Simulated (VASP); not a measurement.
# Si24H6CF2 in VASP: single point with PBEsol

Aim: the single point of Si24H6CF2 with PBEsol.

Everything below comes from runs of VASP 6.6.1. Logs are shortened: lines on timing, memory, paths and dates and some standing lists are left out, and cuts for length are marked.

**1. The cell of the first run**

The cell holds a slab with vacuum, 33 atoms: a = 11.519 Å, b = 7.679 Å, c = 16.419 Å, α = 90.00°, β = 90.00°, γ = 60.00°.

**2. Single point, PBEsol**

File INCAR:

```
ALGO     = Normal         # electronic algorithm
EDIFF    = 1E-6           # SCF threshold, eV
ENCUT    = 520            # plane-wave cutoff, eV
GGA      = PS             # functional
ISIF     = 2              # what is computed and relaxed
ISMEAR   = -1             # smearing method
LASPH    = T              # aspherical terms in the spheres
LCHARG   = T              # write CHGCAR
LELF     = T              # ELF
LREAL    = Auto         
LVHAR    = T            
LWAVE    = F              # write WAVECAR
NBANDS   = 82             # bands
NELM     = 100            # most SCF steps
PREC     = Accurate       # precision mode
SIGMA    = 0.05           # smearing width, eV
```

File KPOINTS:

```
k-points
0
Gamma
  1 2 1
```

File POSCAR:

```
Si24H6CF2
1.0
   11.5187690000      0.0000000000      0.0000000000
    3.8395900000      6.6503650000      0.0000000000
    0.0000000000      0.0000000000     16.4187650000
H Si C F
6 24 1 2
Direct
    0.1111111000      0.1666667000      0.0609059000
    0.4444444000      0.1666667000      0.0609059000
    0.7777778000      0.1666667000      0.0609059000
    0.1111111000      0.6666667000      0.0609059000
    0.4444444000      0.6666667000      0.0609059000
    0.7777778000      0.6666667000      0.0609059000
    0.1111111000      0.1666667000      0.1522648000
    0.4444444000      0.1666667000      0.1522648000
    0.7777778000      0.1666667000      0.1522648000
    0.1111111000      0.6666667000      0.1522648000
    0.4444444000      0.6666667000      0.1522648000
    0.7777778000      0.6666667000      0.1522648000
   -0.1111007405      0.3341344874      0.1966781915
    0.2224241269      0.3336554608      0.1835887330
    0.5532062274      0.3355813046      0.2014915472
   -0.1090854255      0.8305395508      0.2070214626
    0.2234119652      0.8319911585      0.1953491064
    0.5531940438      0.8338413396      0.2044948119
   -0.1057805957      0.3254309327      0.3407303291
    0.2264355636      0.3486002206      0.3198007888
    0.5743085296      0.3048230298      0.3475670132
   -0.1248321085      0.8047782869      0.3558904362
    0.2135568155      0.8531238915      0.3385384234
    0.5389598052      0.8628777957      0.3530232025
   -0.0151291375     -0.0191802986      0.3385866391
    0.3018518327      0.0504782836      0.3887469749
    0.6605401121     -0.0052963165      0.4202948555
    0.0284178261      0.4510248540      0.3899141639
    0.3443662789      0.5084947674      0.3502511709
    0.6640221495      0.5131559802      0.3556188837
    0.1620921565      0.2416107113      0.4725313927
    0.1108417294      0.1584566396      0.5235077334
    0.2155637273      0.3285941434      0.5208546866
```

Potentials or basis: VASP PAW PBE potentials, release 64 (H, Si, C, F).

The run is started by

```console
$ cat potpaw_PBE.64/H/POTCAR potpaw_PBE.64/Si/POTCAR potpaw_PBE.64/C/POTCAR potpaw_PBE.64/F/POTCAR > POTCAR
$ mpirun -np 1 vasp_std > vasp.out
```

OUTCAR:

```text
EDIFF = 1E-6
   ENCUT = 520
   GGA = PS
   ISIF = 2
   ISMEAR = -1
   LASPH = T
   LREAL = Auto
   NELM = 100
   PREC = Accurate

 ion  position               nearest neighbor table
   1  0.111  0.167  0.061-   7 1.50
   2  0.444  0.167  0.061-   8 1.50
   3  0.778  0.167  0.061-   9 1.50
   4  0.111  0.667  0.061-  10 1.50
   5  0.444  0.667  0.061-  11 1.50
   6  0.778  0.667  0.061-  12 1.50
   7  0.111  0.167  0.152-   1 1.50  14 2.28  13 2.33  17 2.34
   8  0.444  0.167  0.152-   2 1.50  14 2.27  15 2.35  18 2.37
   9  0.778  0.167  0.152-   3 1.50  13 2.34  15 2.38  16 2.41
  10  0.111  0.667  0.152-   4 1.50  14 2.27  17 2.33  16 2.37
  11  0.444  0.667  0.152-   5 1.50  17 2.32  15 2.35  18 2.36
  12  0.778  0.667  0.152-   6 1.50  13 2.33  16 2.39  18 2.40
  13  0.889  0.334  0.197-  12 2.33   7 2.33   9 2.34  19 2.37
  14  0.222  0.334  0.184-  20 2.24  10 2.27   8 2.27   7 2.28
  15  0.553  0.336  0.201-  11 2.35   8 2.35   9 2.38  21 2.41
  16  0.891  0.831  0.207-  10 2.37  12 2.39   9 2.41  22 2.47  25 2.90
  17  0.223  0.832  0.195-  11 2.32  10 2.33   7 2.34  23 2.36
  18  0.553  0.834  0.204-  11 2.36   8 2.37  12 2.40  24 2.45
  19  0.894  0.325  0.341-  25 2.31  30 2.31  28 2.34  13 2.37
  20  0.226  0.349  0.320-  14 2.24  29 2.30  26 2.30  28 2.31
  21  0.574  0.305  0.348-  30 2.30  29 2.31  27 2.39  15 2.41
  22  0.875  0.805  0.356-  25 2.28  27 2.40  28 2.45  16 2.47
  23  0.214  0.853  0.339-  25 2.31  29 2.31  17 2.36  26 2.36
  24  0.539  0.863  0.353-  30 2.33  27 2.37  26 2.44  18 2.45
  25  0.985  0.981  0.339-  22 2.28  23 2.31  19 2.31  16 2.90
  26  0.302  0.050  0.389-  31 2.07  20 2.30  23 2.36  24 2.44  28 3.11
  27  0.661  0.995  0.420-  24 2.37  21 2.39  22 2.40
  28  0.028  0.451  0.390-  31 2.08  20 2.31  19 2.34  22 2.45  26 3.11
  29  0.344  0.508  0.350-  20 2.30  21 2.31  23 2.31
  30  0.664  0.513  0.356-  21 2.30  19 2.31  24 2.33
  31  0.162  0.242  0.473-  32 1.35  33 1.37  26 2.07  28 2.08
  32  0.111  0.158  0.524-  31 1.35
  33  0.216  0.329  0.521-  31 1.37

  LATTYP: Found a simple monoclinic cell.
 ALAT       =     7.6791800344
 B/A-ratio  =     2.1380883019
 C/A-ratio  =     1.3228755546
 COS(beta)  =    -0.1889823052

  Lattice vectors:

 A1 = (   3.8395900000,   6.6503650000,   0.0000000000)
 A2 = (   0.0000000000,   0.0000000000,  16.4187650000)
 A3 = (   7.6791790000,  -6.6503650000,   0.0000000000)

Analysis of symmetry for initial positions (statically):
=====================================================================
 Subroutine PRICEL returns:
 Original cell was already a primitive cell.

 Routine SETGRP: Setting up the symmetry group for a
 simple monoclinic supercell.

 Subroutine GETGRP returns: Found  1 space group operations
 (whereof  1 operations were pure point group operations)
 out of a pool of  4 trial point group operations.

The static configuration has the point symmetry C_1 .

Analysis of symmetry for dynamics (positions and initial velocities):
=====================================================================
 Subroutine PRICEL returns:
 Original cell was already a primitive cell.

 Routine SETGRP: Setting up the symmetry group for a
 simple monoclinic supercell.

 Subroutine GETGRP returns: Found  1 space group operations
 (whereof  1 operations were pure point group operations)
 out of a pool of  4 trial point group operations.

The dynamic configuration has the point symmetry C_1 .

 Subroutine INISYM returns: Found  1 space group operations
 (whereof  1 operations are pure point group operations),
 and found     1 'primitive' translations

----------------------------------------------------------------------------------------

                                     Primitive cell

  volume of cell :    1257.7434

  direct lattice vectors                    reciprocal lattice vectors
    11.518769000  0.000000000  0.000000000     0.086814832 -0.050122567  0.000000000
     3.839590000  6.650365000  0.000000000     0.000000000  0.150367687  0.000000000
     0.000000000  0.000000000 16.418765000     0.000000000  0.000000000  0.060905921

  length of vectors
    11.518769000  7.679180034 16.418765000     0.100245134  0.150367687  0.060905921

  position of ions in fractional coordinates (direct lattice)
     0.111111100  0.166666700  0.060905900
     0.444444400  0.166666700  0.060905900
     0.777777800  0.166666700  0.060905900
     0.111111100  0.666666700  0.060905900
     0.444444400  0.666666700  0.060905900
     0.777777800  0.666666700  0.060905900
[... 25 lines left out ...]
     0.110841729  0.158456640  0.523507733
     0.215563727  0.328594143  0.520854687

  ion indices of the primitive-cell ions
   primitive index   ion index
                 1           1
                 2           2
                 3           3
                 4           4
                 5           5
                 6           6
[... 25 lines left out ...]
                32          32
                33          33

----------------------------------------------------------------------------------------

 KPOINTS: k-points

Automatic generation of k-mesh.
 Grid dimensions read from file:
 generate k-points for:    1    2    1

 Generating k-lattice:

  Cartesian coordinates                     Fractional coordinates (reciprocal lattice)
     0.086814832 -0.050122567  0.000000000     1.000000000  0.000000000  0.000000000
     0.000000000  0.075183843  0.000000000     0.000000000  0.500000000  0.000000000
     0.000000000  0.000000000  0.060905921     0.000000000  0.000000000  1.000000000

  Length of vectors
     0.100245134  0.075183843  0.060905921

  Shift w.r.t. Gamma in fractional coordinates (k-lattice)
     0.000000000  0.000000000  0.000000000

 Subroutine IBZKPT returns following result:
 ===========================================

 Found      2 irreducible k-points:

 Following reciprocal coordinates:
            Coordinates               Weight
  0.000000  0.000000  0.000000      1.000000
  0.000000  0.500000  0.000000      1.000000
   k-points           NKPTS =      2   k-points in BZ     NKDIM =      2   number of bands    NBANDS=     82
   number of dos      NEDOS =    301   number of ions     NIONS =     33
   total plane-waves  NPLWV = 680400
   dimension x,y,z NGX =    90 NGY =   60 NGZ =  126
   dimension x,y,z NGXF=   180 NGYF=  120 NGZF=  252
   ions per type =               6  24   1   2
   NGX,Y,Z   is equivalent  to a cutoff of  12.99, 12.99, 12.76 a.u.
   NGXF,Y,Z  is equivalent  to a cutoff of  25.98, 25.98, 25.52 a.u.
 SYSTEM =  unknown system
   PREC   = accura    normal or accurate (medium, high low for compatibility)
   ISTART =      0    job   : 0-new  1-cont  2-samecut
   ICHARG =      2    charge: 1-file 2-atom 10-const
   ISPIN  =      1    spin polarized calculation?
   LNONCOLLINEAR =      F non collinear calculations
   LSORBIT =      F    spin-orbit coupling
   LASPH  =      T    aspherical Exc in radial PAW
   ENCUT  =  520.0 eV  38.22 Ry    6.18 a.u.  21.42 14.28 30.53*2*pi/ulx,y,z
   NELM   =    100;   NELMIN=  2; NELMDL= -5     # of ELM steps
   EDIFF  = 0.1E-05   stopping-criterion for ELM
   LREAL  =      T    real-space projection
   EDIFFG = 0.1E-04   stopping-criterion for IOM
   NSW    =      0    number of steps for IOM
   IBRION =     -1    ionic relax: 0-MD 1-quasi-New 2-CG
   NFREE  =      0    steps in history (QN), initial steepest desc. (CG)
   ISIF   =      2    stress and relaxation
   ISYM   =      2    0-nonsym 1-usesym 2-fastsym
   POTIM  = 0.5000    time-step for ionic-motion
   TEBEG  =    0.0;   TEEND  =   0.0 temperature during run
   PSTRESS=    0.0 pullay stress
   NELECT =     120.0000    total number of electrons
   NUPDOWN=      -1.0000    fix difference up-down
   EMIN   =  10.00;   EMAX   =-10.00  energy-range for DOS
   EFERMI =   0.00;   METHOD = LEGACY
   ISMEAR =    -1;   SIGMA  =   0.05  broadening in eV -4-tet -1-fermi 0-gaus
   EFERMI_NEDOS =   21; number of points for ismear=-14 and -15
   IALGO  =     38    algorithm
   IMIX   =      4    mixing-type and parameters
     AMIX     =   0.40;   BMIX     =  1.00
     AMIX_MAG =   1.60;   BMIX_MAG =  1.00
  volume/ion in A,a.u.               =      38.11       257.20
  Fermi-wavevector in a.u.,A,eV,Ry     =   0.748063  1.413633  7.613787  0.559598
  Thomas-Fermi vector in A             =   1.844263
   LORBIT       =      0    0 simple, 1 ext, 2 COOP (PROOUT), +10 PAW based schemes
   GGA     = PS    functional components
   LHFCALC =     F    Hartree Fock is set to
   AEXX    =    0.0000 exact exchange contribution
   IVDW    =     0    specifies the selected vdW correction
   LEPSILON=     F    determine dielectric tensor
   LRPA    =     F    only Hartree local field effects (RPA)
 non-spin polarized calculation
  energy-cutoff  :      520.00
  volume of cell :     1257.74
 maximum number of plane-waves:     33903
 NGX is ok and might be reduce to    90
   NGX = 43   NGY = 29   NGZ = 61

 number of electron     120.0000002 magnetization

 Free energy of the ion-electron system (eV)
  ---------------------------------------------------
  ext. energy  EPLUGINS =         0.00000000
  ---------------------------------------------------
  free energy    TOTEN  =      -165.12902913 eV

  energy without entropy =     -165.07718134  energy(sigma->0) =     -165.10310523

 E-fermi :  -0.3024     XC(G=0):  -4.8166

 val. band max:       -0.4131037859   @ k =   0.0000   0.0000   0.0000
 cond. band min:      -0.2106669878   @ k =   0.0000   0.5000   0.0000
 fundamental gap:      0.2024367981
 Fermi energy:        -0.3024394339

 k-point     1 :       0.0000    0.0000    0.0000
  band No.  band energies     occupation
      1     -27.7699      2.00000
      2     -26.2007      2.00000
      3     -13.1061      2.00000
      4     -12.1397      2.00000
      5     -11.0200      2.00000
      6     -10.9290      2.00000
[... 64 lines left out ...]
     71       1.8372      0.00000
     72       1.9227      0.00000

 k-point     2 :       0.0000    0.5000    0.0000
  band No.  band energies     occupation
      1     -27.7699      2.00000
      2     -26.2007      2.00000
      3     -13.0824      2.00000
      4     -11.5660      2.00000
      5     -11.5138      2.00000
      6     -11.1738      2.00000
[... 64 lines left out ...]
     71       1.9901      0.00000
     72       2.1996      0.00000
 [bands above 72 left out]

------------------------ aborting loop because EDIFF is reached ----------------------------------------

  FORCE on cell =-STRESS in cart. coord.  units (eV):
  Direction    XX          YY          ZZ          XY          YZ          ZX
  --------------------------------------------------------------------------------------
  -------------------------------------------------------------------------------------
  Total        8.4538195     -5.6040427      1.8089691      5.5872688     -0.2350559     -0.1473719
  in kB       10.7689042     -7.1387139      2.3043566      7.1173465     -0.2994261     -0.1877299
  external PRESSURE =       1.9781823 kB  Pullay stress =       0.0000000 kB

 VOLUME and BASIS-vectors are now :
 -----------------------------------------------------------------------------
  energy-cutoff  :      520.00
  volume of cell :     1257.74
      direct lattice vectors                 reciprocal lattice vectors
    11.518769000  0.000000000  0.000000000     0.086814832 -0.050122567  0.000000000
     3.839590000  6.650365000  0.000000000     0.000000000  0.150367687  0.000000000
     0.000000000  0.000000000 16.418765000     0.000000000  0.000000000  0.060905921

 POSITION                                       TOTAL-FORCE (eV/Angst)
 -----------------------------------------------------------------------------------
      1.91979      1.10839      1.00000        -0.138948     -0.029639     -0.187245
      5.75938      1.10839      1.00000         0.194074     -0.123225     -0.197928
      9.59897      1.10839      1.00000        -0.028276     -0.104531     -0.124493
      3.83959      4.43358      1.00000        -0.078921      0.287795     -0.199177
      7.67918      4.43358      1.00000         0.097684     -0.044628     -0.116742
     11.51877      4.43358      1.00000        -0.091612      0.132120     -0.122568
[... 25 lines left out ...]
      1.88517      1.05379      8.59535        -0.324044     -0.190004      0.240648
      3.74470      2.18527      8.55179         0.300156      0.203699      0.251731
 -----------------------------------------------------------------------------------
    total drift:                                0.005786      0.004891      0.042573

  FREE ENERGIE OF THE ION-ELECTRON SYSTEM (eV)
  ---------------------------------------------------
  free  energy   TOTEN  =      -165.1290291307 eV

  energy  without entropy=     -165.0771813388  energy(sigma->0) =     -165.10310523
```

Run time: 16 min. Hardware: 1 thread of AMD EPYC 7R43 (Zen 3), shared host; peak memory 1.3 GiB.

What came out:

- Free energy: -165.1290 eV
- Largest force: 0.759 eV/Å
- Band gap on the k mesh: zero (bands 60 and 61 overlap by 0.20 eV)

Forces in eV/Å, atoms in the order of the input:
```
H   -0.139 -0.030 -0.187
H    0.194 -0.123 -0.198
H   -0.028 -0.105 -0.124
H   -0.079  0.288 -0.199
H    0.098 -0.045 -0.117
H   -0.092  0.132 -0.123
Si  -0.343 -0.179 -0.418
Si   0.439 -0.374 -0.114
Si  -0.125 -0.279  0.695
Si  -0.133  0.477 -0.115
Si   0.325  0.029  0.371
Si  -0.076  0.207  0.590
Si  -0.003 -0.018 -0.011
Si   0.013 -0.002 -0.014
Si   0.011  0.000 -0.001
Si   0.025  0.021 -0.067
Si   0.000  0.007  0.020
Si  -0.026 -0.015  0.004
Si  -0.012 -0.020 -0.025
Si   0.013  0.001 -0.038
Si   0.001 -0.017 -0.009
Si  -0.006  0.020  0.031
Si  -0.038  0.035 -0.048
Si   0.020  0.000 -0.027
Si  -0.007  0.013  0.022
Si  -0.014  0.002 -0.007
Si   0.036 -0.008  0.049
Si  -0.020  0.005  0.029
Si  -0.019 -0.013  0.017
Si  -0.011  0.016 -0.009
C    0.019 -0.041 -0.472
F   -0.324 -0.190  0.241
F    0.300  0.204  0.252
```

Caveat: the k points lie up to 0.57 Å⁻¹ apart; the PAW data sets were made with another functional, which shifts forces and pressure a little.
